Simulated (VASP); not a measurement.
Given:

```xyz
16
Lattice="5.0758 0.0000 0.0000 0.0000 3.0911 0.0000 0.0000 0.0000 25.7619" Properties=species:S:1:pos:R:3 pbc="T T T"
Si     0.0000     0.0000    17.3425
Si     2.5379     1.5455    16.4502
Si     0.0000     1.5455    14.6656
Si     2.5379     0.0000    13.7732
Si     0.0000     0.0000    11.9886
Si     2.5379     1.5455    11.0963
Si     0.0000     1.5455     9.3117
Si     2.5379     0.0000     8.4193
C      1.9034     0.0000    17.3425
C      4.4413     1.5455    16.4502
C      1.9034     1.5455    14.6656
C      4.4413     0.0000    13.7732
C      1.9034     0.0000    11.9886
C      4.4413     1.5455    11.0963
C      1.9034     1.5455     9.3117
C      4.4413     0.0000     8.4193
```

Level of theory: PBE GGA, VASP's PBE PAW potentials (set 64) (plane waves; VASP). Settings: PREC = Normal, EDIFF = 1E-5, 450 eV cut-off, 4×7×1 Γ-centred mesh, Gaussian smearing of 0.050 eV, potentials Si C.

**Question.** The ions are relaxed. Which structure does the run end with?

**Answer.** 
```xyz
16
Lattice="5.0758 0.0000 0.0000 0.0000 3.0911 0.0000 0.0000 0.0000 25.7619" Properties=species:S:1:pos:R:3 pbc="T T T"
Si     0.1160     0.0000    17.0921
Si     2.4887     1.5455    16.5267
Si     0.0227     1.5455    14.6474
Si     2.5380     0.0000    13.7842
Si     0.0001     0.0000    11.9776
Si     2.5606     1.5455    11.1144
Si     5.0266     1.5455     9.2352
Si     2.6539     0.0000     8.6698
C      1.8463     0.0000    17.2586
C      4.3860     1.5455    16.4917
C      1.9192     1.5455    14.6638
C      4.4481     0.0000    13.7823
C      1.9102     0.0000    11.9796
C      4.4571     1.5455    11.0981
C      1.8481     1.5455     9.2701
C      4.3842     0.0000     8.5032
```

**Question.** How much energy does the relaxation gain?

**Answer.** The energy (σ→0) changes by -82.9 meV/atom, in 18 ionic steps.

The cell is a thin slab with vacuum, built from SiC (wurtzite, the rare 2H polytype): (100) face.
